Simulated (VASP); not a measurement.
These are PBE GGA + U (Dudarev), VASP's PBE PAW potentials (set 64) (plane waves; VASP 6.6.1) values and carry that method's errors.

VASP input:

POSCAR:
```
NiSi2
1
    0.0000000000     2.7591000000     2.7591000000
    2.7591000000     0.0000000000     2.7591000000
    2.7591000000     2.7591000000     0.0000000000
Si Ni
2 1
Direct
  0.2500000000   0.2500000000   0.2500000000
  0.7500000000   0.7500000000   0.7500000000
  0.0000000000   0.0000000000   0.0000000000
```

### INCAR
```
# general
SYSTEM   =NiSi2
PREC     =Accurate
ENCUT    =400
LREAL    =.FALSE.   # projection in real space or not
LASPH    =.TRUE.   # aspherical one-centre terms

# electronic loop
EDIFF    =1E-6   # SCF stop (eV)
NELM     =100
ALGO     =Normal   # blocked Davidson
LMAXMIX  =2   # l cut-off of mixed one-centre charges

# smearing
ISMEAR   =1
SIGMA    =0.1   # width (eV)

# functional
GGA      =PE   # PBE

# DFT+U
LDAU     =.TRUE.
LDAUTYPE =2
LDAUL    =-1 2
LDAUU    =0 5.0
LDAUJ    =0 0
LDAUPRINT=1

# ions
ISIF     =2

# output
LWAVE    =.FALSE.
LCHARG   =.FALSE.
LORBIT   =10
```

KPOINTS:
```
K-points
0
G
 9 9 9
```

POTCAR, in this order: Si Ni (PBE.64 set). Program: vasp_std.

Task: What will the output report for the number of irreducible k-points (NKPTS), number of bands (NBANDS), largest plane-wave count, number of space-group operations, FFT grid (NGX, NGY, NGZ)?

Result: 
```json
{
  "number of irreducible k-points (NKPTS)": "35",
  "number of bands (NBANDS)": "13",
  "largest_plane_wave_count": "775",
  "number_of_space_group_operations": "48",
  "FFT grid (NGX, NGY, NGZ)": "28 × 28 × 28"
}
```

The compound is NiSi2 in the fluorite structure. The cell was not relaxed at this level. The run is one of a series of settings (LDAU = .TRUE., LDAUJ = 0 0, LDAUL = -1 2, LDAUTYPE = 2, LDAUU = 0 5.0, LMAXMIX = 2 against the base run), some of them coarse on purpose. The run is not spin-polarised, so no magnetic state was tried.
